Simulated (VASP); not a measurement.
The cell holds one Pb (fcc) (111) slab, with vacuum along c, ions free to move until forces fall under 0.03 eV/Å, no reconstruction beyond this cell, dipole correction on.

Given:

```yaml
crystal:
  lattice:
    - [3.55613, 0.00000, 0.00000]
    - [-1.77807, 3.07970, 0.00000]
    - [0.00000, 0.00000, 26.85408]
  atoms:
    - { symbol: Pb, position: [0.00000, 0.00000, 0.34009] }
    - { symbol: Pb, position: [0.66667, 0.33333, 0.44294] }
    - { symbol: Pb, position: [0.33333, 0.66667, 0.55706] }
    - { symbol: Pb, position: [0.00000, 0.00000, 0.65991] }
```

Calculation: PBE GGA, VASP's PBE PAW potentials (set 64) (plane waves; VASP). Run with 400 eV cut-off, 9×9×1 Γ-centred mesh, first-order Methfessel-Paxton smearing of 0.10 eV, potentials Pb_d.

Slab and bulk use different k-meshes, so the surface energy is good to a few per cent at best. Unless said otherwise, spin-orbit coupling is left out, though it shifts the bands of the heavy elements here.

Predict its surface energy, work function, band gap (on the k-mesh).

```
Item                                                        Result
------------------------  ----------------------------------------
surface energy                                          0.24 J/m^2
work function                                              3.92 eV
band gap (on the k-mesh)  none (metal, semimetal or under 0.01 eV)
```

The cell is a thin slab with vacuum, built from Pb (fcc): (111) face.
